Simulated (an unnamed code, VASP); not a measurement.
## Cross-check of RbVS3 between VASP and the unnamed code

Aim: how closely do two programs agree when they are given the same cell, functional and k mesh? The cell is generated by rule, not measured, and may not be a known phase. The cell is taken from a series of runs on this material, whose earlier steps may have relaxed, scaled, displaced or heated it; both programs get it as it stands.

Main program and level: unnamed code; plane waves, with VASP 6.6.1 beside it; PBEsol.

The structure was built from a prototype and need not be the compound's stable phase.

**1. Starting point**

Symmetry: Pm-3m, No. 221, cubic system. Conventional cell: a = 4.643 Å, b = 4.643 Å, c = 4.643 Å, α = 90.00°, β = 90.00°, γ = 90.00°. Nearest to Rb lie 12 S at 3.28 Å. V has 6 S at 2.32 Å nearest. Nearest to S lie 2 V at 2.32 Å and 4 Rb at 3.28 Å. Farther neighbours and most contacts between anions are not listed.

**2. The unnamed code: zone-centre phonons, PBEsol**

The unnamed code runs on its PAW soft_1 files.

Second derivatives magnify differences that forces hide, and they need a tight electronic threshold.

The input, input.yaml:

```yaml
crystal:
  lattice:
    - [4.6426622666, 0.0, 0.0]
    - [0.0, 4.6426622666, 0.0]
    - [0.0, 0.0, 4.6426622666]
  atoms:
    - { symbol: Rb, position: [0.0, 0.0, 0.0] }
    - { symbol: V, position: [0.5, 0.5, 0.5] }
    - { symbol: S, position: [0.5, 0.5, 0.0] }
    - { symbol: S, position: [0.5, 0.0, 0.5] }
    - { symbol: S, position: [0.0, 0.5, 0.5] }
kpoints:
  mp_grid: { grid: [8, 8, 8] }
hamiltonian:
  xc: pbesol
  pseudopotentials: { kind: paw, paw: { folder: soft_1 }, xc_functional: pbe }
scf:
  occupations: { method: methfessel_paxton, width: 0.2 }
output:
  eigenvalues: true
phonons:
  method: dfpt
  qmesh: [4, 4, 4]
  temperatures: { t_max: 1000, t_step: 50 }
  qpath:
    path:
      - [[0.0, 0.0, 0.0], [0.0, 0.5, 0.0], [0.5, 0.5, 0.0], [0.0, 0.0, 0.0], [0.5, 0.5, 0.5], [0.0, 0.5, 0.0]]
      - [[0.5, 0.5, 0.5], [0.5, 0.5, 0.0]]
    npoints: 10
```

Launch:

```bash
> dft run input.yaml --threads 4 --pin off --max-ram 16384MiB --backend cpu --events-out ev --progress --plain --runs-dir out
```

Numbers of over 12 decimals in the logs are rounded to 6 here.

Log:

```text
Engine: dft, aarch64-unknown-linux-gnu
Pseudopotentials: kind: paw
Pseudopotential: Rb, paw, valence charge 9, recommended cutoff 420 eV (normal), soft_1/Rb.paw
Pseudopotential: V, paw, valence charge 13, recommended cutoff 420 eV (normal), soft_1/V.paw
Pseudopotential: S, paw, valence charge 6, recommended cutoff 420 eV (normal), soft_1/S.paw
Functional definition: PBEsol
  exchange = pbesol_x
  correlation = pbesol_c
Crystal: 5 atoms, lattice volume = 100.069 Å³
Basis set: ecut = 420 eV, 1935 PW (Γ), exchange–correlation on 64×64×64 points (8 copies of the dense FFT grid, shifted against one another)
Bands: 25, of which v1, the nominal top of the filled ones, is band 20 counted from 1 (19 counted from 0)
Symmetry: 48 space group operations
k-points: 35 of 512
Non-local potential: Rb, projectors of the file, l = 0: 3, l = 1: 2, l = 2: 2
Non-local potential: V, projectors of the file, l = 0: 3, l = 1: 2, l = 2: 3, l = 3: 1
Non-local potential: S, projectors of the file, l = 0: 2, l = 1: 2, l = 2: 1
PAW form: soft (Blöchl's): semilocal exchange-correlation on the pseudo side does not see the compensation charge
PAW frozen core: Rb, regenerated for the run's functional, and the local potential with it (the file was generated under x = pbe(κ = 0.804, μ = 0.219515), c = pbe(β = 0.066725))
PAW frozen core: V, regenerated for the run's functional, and the local potential with it (the file was generated under x = pbe(κ = 0.804, μ = 0.219515), c = pbe(β = 0.066725))
PAW frozen core: S, regenerated for the run's functional, and the local potential with it (the file was generated under x = pbe(κ = 0.804, μ = 0.219515), c = pbe(β = 0.066725))
PAW one-centre angular grid: Rb, 110 points (default); XC on 64 Gauss nodes
PAW one-centre angular grid: V, 590 points (default); XC on 64 Gauss nodes
PAW one-centre angular grid: S, 110 points (default); XC on 64 Gauss nodes
Initial density: superposition of atomic densities (chi_scale 0.1, normalization cell, long waves kept (reshape's long-wave potential 0.00 eV rms))
Initial wavefunctions: pseudopotential atomic-orbital guess
Functional: x = pbesol(κ = 0.804, μ = 0.123457), c = pbesol(β = 0.046)
SCF iter   1: F=—  HF=-8761.341533 eV  |F-HF|=—  |Δ(HF+E_count)|=         —  Δρ=3.31e-2  dr2=1.73e0  ethr=3.10e-3  ⟨swp⟩=8.6  Hψ=9904  notcnv=0  defer=3
automatic band count: the SCF goes on with 30 bands, as 25 were too few: the levels above may hold too much charge
preconditioner: auto → Kerker (q_TF=auto, 2.342 Å⁻¹)  [metal: Δε(μ)=0.080 eV  Ē_g=10.390 eV  σ=0.200 eV  W_gap=0.33  n_scr=18 (ndim 8)  ℏωp=20.3 eV  f_vac=0.000  D(μ)=2.51/eV (n_scr^D=18)]
SCF iter   2: F=—  HF=-8761.015584 eV  |F-HF|=—  |Δ(HF+E_count)|=   3.26e-1  S|Δr|=    0.00e0  Δρ=1.94e-2  dr2=6.50e-1  ethr=3.10e-3  ⟨swp⟩=2.2  Hψ=1563  notcnv=0  defer=35
SCF iter   3: F=—  HF=-8760.830547 eV  |F-HF|=—  |Δ(HF+E_count)|=   1.85e-1  S|Δr|=    0.00e0  Δρ=5.26e-3  dr2=4.20e-2  ethr=1.62e-3  ⟨swp⟩=2.7  Hψ=1807  notcnv=0  defer=35
SCF iter   4: F=—  HF=-8760.827501 eV  |F-HF|=—  |Δ(HF+E_count)|=   3.05e-3  S|Δr|=    0.00e0  Δρ=1.94e-3  dr2=7.67e-3  ethr=1.05e-4  ⟨swp⟩=1.3  Hψ=1063  notcnv=0  defer=36
SCF iter   5: F=—  HF=-8760.825664 eV  |F-HF|=—  |Δ(HF+E_count)|=   1.84e-3  S|Δr|=    0.00e0  Δρ=6.68e-4  dr2=6.66e-4  ethr=1.92e-5  ⟨swp⟩=2.1  Hψ=1415  notcnv=0  defer=37
SCF iter   6: F=—  HF=-8760.825600 eV  |F-HF|=—  |Δ(HF+E_count)|=   6.45e-5  S|Δr|=    0.00e0  Δρ=1.02e-4  dr2=1.57e-5  ethr=1.67e-6  ⟨swp⟩=2.1  Hψ=1412  notcnv=0  defer=38
SCF iter   7: F=—  HF=-8760.825607 eV  |F-HF|=—  |Δ(HF+E_count)|=   7.84e-6  S|Δr|=    0.00e0  Δρ=3.18e-5  dr2=2.63e-6  ethr=3.92e-8  ⟨swp⟩=2.2  Hψ=1571  notcnv=0  defer=38
SCF iter   8: F=—  HF=-8760.825599 eV  |F-HF|=—  |Δ(HF+E_count)|=   7.99e-6  S|Δr|=    0.00e0  Δρ=8.50e-6  dr2=1.41e-7  ethr=6.58e-9  ⟨swp⟩=2.4  Hψ=1591  notcnv=0  defer=51
SCF iter   9: F=—  HF=-8760.825600 eV  |F-HF|=—  |Δ(HF+E_count)|=   4.51e-8  S|Δr|=    0.00e0  Δρ=2.84e-6  dr2=1.16e-8  ethr=3.52e-10  ⟨swp⟩=2.8  Hψ=1672  notcnv=0  defer=51
SCF iter  10: F=—  HF=-8760.825600 eV  |F-HF|=—  |Δ(HF+E_count)|=   7.28e-9  S|Δr|=    0.00e0  Δρ=6.66e-7  dr2=4.94e-10  ethr=2.91e-11  ⟨swp⟩=2.0  Hψ=1427  notcnv=0  defer=51
SCF iter  11: F=—  HF=-8760.825600 eV  |F-HF|=—  |Δ(HF+E_count)|=  3.49e-10  S|Δr|=    0.00e0  Δρ=1.46e-7  dr2=2.77e-11  ethr=1.24e-12  ⟨swp⟩=2.1  Hψ=1523  notcnv=0  defer=51
SCF iter  12: F=-8760.825600 eV  HF=-8760.825600 eV  |F-HF|=1.82e-12  |Δ(HF+E_count)|=  7.28e-12  S|Δr|=    0.00e0  Δρ=2.43e-8  dr2=6.88e-13  ethr=1.00e-12  ⟨swp⟩=14.5  Hψ=5863  notcnv=0
SCF 1 converged in 12 iterations: F = -8760.825600 eV  dr2 = 6.88e-13
  greatest PAW one-centre occupation: 1.000 electrons in one spin orbital (limit 2), on the V atom at site 1 (counted from 0), in its partial waves of l = 0
[...]
SCF iter   9: F=-8760.825600 eV  HF=-8760.825600 eV  |F-HF|=1.09e-11  |Δ(HF+E_count)|=    0.00e0  S|Δr|=    0.00e0  Δρ=6.56e-8  dr2=8.04e-12  ethr=1.00e-12  ⟨swp⟩=1.8  Hψ=2045  notcnv=0
SCF 2 converged in 9 iterations: F = -8760.825600 eV  dr2 = 8.04e-12
phonons: the bands overlap, so this run is a metal and interpolates without the dipole-dipole term. If the crystal is really an insulator or semiconductor, its LO-TO splitting is missing
[...]
NSCF: frozen V_eff on 640 k-points
DFPT response loops at q = (0.25, 0.25, -0.5) (fractional): mixed as the last ones told, above
NSCF: frozen V_eff on 400 k-points
DFPT response loops at q = (0.25, -0.5, -0.5) (fractional): mixed as the last ones told, above
NSCF: frozen V_eff on 250 k-points
DFPT response loops at q = (-0.5, -0.5, -0.5) (fractional): mixed as the last ones told, above
SCF converged after 12 iterations
Stability not checked: this state was not tested for a lower state beside it, because cold or Methfessel-Paxton smearing, or corrected tetrahedra, fill the levels in a way that the test cannot read (fill_not_monotonic; see scf.lower_state_search)
Free energy (F): -8760.825600 eV
Harris-Foulkes:  -8760.825600 eV  (|F-HF|=1.82e-12)
Internal energy: -8760.802918 eV  (E = F + TS)
E sigma→0 (E₀):  -8760.819929 eV
Entropy (-TS):   -0.022681 eV (-4.536 meV/atom)
Fermi energy:    7.811124 eV
--- Per-component energies (eV) ---
  E_band       = -282.984239
  E_kinetic    = 794.759312
  E_local      = -2463.805174  (includes V_loc(G=0)·N_el)
  E_nonlocal   = 373.797746
  E_hartree    = 907.805341
  E_xc         = -502.004406
  E_vxc        = -522.795356  (∫ρ·V_xc dr)
  E_paw        = -5448.133334  (= ΣΔE_a)
  E_vpaw       = -280.552452  (= ΣTr[D̂ρ^β])
  E_aug_tail   = 0.001026  (compensation charges beyond the density's cutoff)
  E_ewald      = -2423.682627
  E_core_change = 0.459199  (= ΣΔE_core)
  E_smearing   = -0.022681  (= −TS)
  E_closure    = -0.000000  (closes the sum)
  Σ components = -8760.825600   (vs F -8760.825600, Δ=0.00e0)
--- Band table (eV; the first three rows and the last of 35) ---
  k-point 0: bands = [... 16 lower, 6.6263, 6.9190, 6.9190, 6.9190, 7.7116, 7.7116, 7.7116, 8.2491, ... 6 higher]
  k-point 1: bands = [... 16 lower, 6.4906, 6.9266, 7.0513, 7.1868, 7.1868, 7.9185, 7.9185, 8.2609, ... 6 higher]
  k-point 2: bands = [... 16 lower, 6.2013, 6.2302, 6.9450, 7.2162, 7.2162, 8.2806, 8.4113, 8.4113, ... 6 higher]
  k-point 34: bands = [... 16 lower, 3.8591, 8.1892, 8.1892, 8.1892, 9.0275, 9.0275, 9.0275, 12.8168, ... 6 higher]
--- Phonons (Γ-DFPT): 4 representative perturbations + reference (Σ response iterations 12) ---
  ASR residual: 2.390e-5 → 0.000e0 eV/Å²; symmetrization residual: 3.229e-6 eV/Å²
  ASR residual per site (eV/Å²): 7.80e-6 1.19e-5 2.39e-5 2.39e-5 2.39e-5
  Γ frequencies (cm⁻¹): -76.42 -76.42 -76.42 0.00 0.00 0.00 126.27 126.27 126.27 147.82 147.82 147.82 303.10 303.10 303.10
--- Phonons (arbitrary-q DFPT): 10 irreducible q on the 4×4×4 mesh ---
  q = [0.0000, 0.0000, 0.0000] (star 1, of the zone-centre solve; hermiticity 8.18e-7, symmetrization 1.92e-12): -76.42 -76.42 -76.42 -0.00 -0.00 0.00 126.27 126.27 126.27 147.82 147.82 147.82 303.10 303.10 303.10
  q = [0.0000, 0.0000, 0.2500] (star 6, 9 solved perturbations in 1560 linear systems a pass and spin channel, the states on 200 of 512 k-point pairs; hermiticity 5.22e-7, symmetrization 4.36e-13): -149.34 -73.18 -73.18 55.90 55.90 80.38 124.76 124.76 143.35 146.69 167.38 167.38 296.78 296.78 311.15
  q = [0.0000, 0.0000, -0.5000] (star 3, 9 solved perturbations in 975 linear systems a pass and spin channel, the states on 125 of 512 k-point pairs; hermiticity 5.01e-7, symmetrization 4.88e-9): -84.20 -84.20 87.29 87.29 98.48 111.70 111.70 164.01 166.79 191.00 191.00 194.37 285.10 285.10 338.41
  q = [0.0000, 0.2500, 0.2500] (star 12, 9 solved perturbations in 2460 linear systems a pass and spin channel, the states on 320 of 512 k-point pairs; hermiticity 1.81e-6, symmetrization 2.86e-13): -137.39 -98.35 -75.29 61.02 78.34 94.11 131.95 140.12 144.88 150.26 169.97 195.23 286.24 290.00 332.87
  q = [0.0000, 0.2500, -0.5000] (star 12, 15 solved perturbations on 200 of 512 k-point pairs; hermiticity 7.97e-7, symmetrization 1.13e-7): -130.84 -85.85 80.78 81.82 91.32 131.17 148.85 149.72 170.54 187.91 196.39 220.70 250.22 276.96 358.03
  q = [0.0000, -0.5000, -0.5000] (star 3, 9 solved perturbations in 975 linear systems a pass and spin channel, the states on 125 of 512 k-point pairs; hermiticity 7.93e-7, symmetrization 1.67e-7): -114.36 -95.09 80.15 80.15 95.75 108.93 174.79 174.79 184.34 184.34 193.88 193.88 238.53 260.54 379.37
  q = [0.2500, 0.2500, 0.2500] (star 8, 4 solved perturbations in 1376 linear systems a pass and spin channel, the states on 512 of 512 k-point pairs; hermiticity 1.31e-6, symmetrization 3.05e-13): -81.54 -81.54 -34.41 74.17 74.17 99.02 128.56 128.56 130.93 190.93 197.26 197.26 283.47 283.47 355.77
  q = [0.2500, 0.2500, -0.5000] (star 12, 9 solved perturbations in 2460 linear systems a pass and spin channel, the states on 320 of 512 k-point pairs; hermiticity 1.10e-6, symmetrization 1.18e-7): -93.38 -66.18 84.05 88.65 88.81 122.10 125.17 135.76 189.99 198.04 221.76 222.34 228.35 264.40 380.64
  q = [0.2500, -0.5000, -0.5000] (star 6, 9 solved perturbations in 1560 linear systems a pass and spin channel, the states on 200 of 512 k-point pairs; hermiticity 4.82e-7, symmetrization 1.28e-7): -167.16 -76.38 85.43 85.43 92.67 107.85 128.81 128.81 195.38 195.38 222.68 222.68 222.76 240.28 401.73
  q = [-0.5000, -0.5000, -0.5000] (star 1, 4 solved perturbations in 350 linear systems a pass and spin channel, the states on 125 of 512 k-point pairs; hermiticity 4.22e-7, symmetrization 3.43e-8): -248.34 -248.34 89.74 89.74 89.74 107.71 107.71 107.71 189.31 189.31 189.31 241.33 241.33 241.33 416.63
  sum rule: each row above includes the acoustic sum rule's correction from the zone centre's row sums; it moved no ω² by more than (0.45 cm⁻¹)²
  mesh force constants: q→R imaginary residual 6.12e-19; ASR residual 2.390e-5 → 0.000e0 eV/Å²; symmetrization residual 1.599e-14 eV/Å²
  interpolated dispersion: 62 rows × 15 modes
  density of states and harmonic sums: on the 16×16×16 q-mesh, interpolated from the force constants of a 4×4×4 supercell (no non-analytic term)
  largest difference from the sums on the solved wave vectors: F 7.69e-2 eV, S 1.03e-4 and C_V 2.80e-5 eV/K
  zero-point energy: 0.138016 eV/cell   skipped modes (ω ≤ 0): 365, of them read as no rigid motion or as one in doubt: 362 (2.167e0 modes/cell left out, lowest -248.34 cm⁻¹)   left out of the sums: 1.44e-1 of the cell's modes: C_V's classical limit lies that fraction below 3 k_B per atom; for a crystal, a wire or a layer, F and S can be off by more, and a phonons.interpolated_qmesh denser along its periods is the remedy for the sampling
```

Run time: 15 min. Hardware: 4 threads of Arm Neoverse V1, shared host; peak memory 3.1 GiB.

[end of part 1 of 3]

[Lines on the potential files, build, host, timing and source positions are cut from VASP's logs without a mark.]

[Logs are printed without paths, hosts, clocks, repeated set-up lines and the standing remarks that a program may print on its own settings, such as how far it seeks lower states.]

[Hosts, paths, dates, database ids (printed as entryN), source tags and the programs' standing remarks are cut or masked in the printed files.]

[VASP runs that did not converge can be left out without a line of their own.]
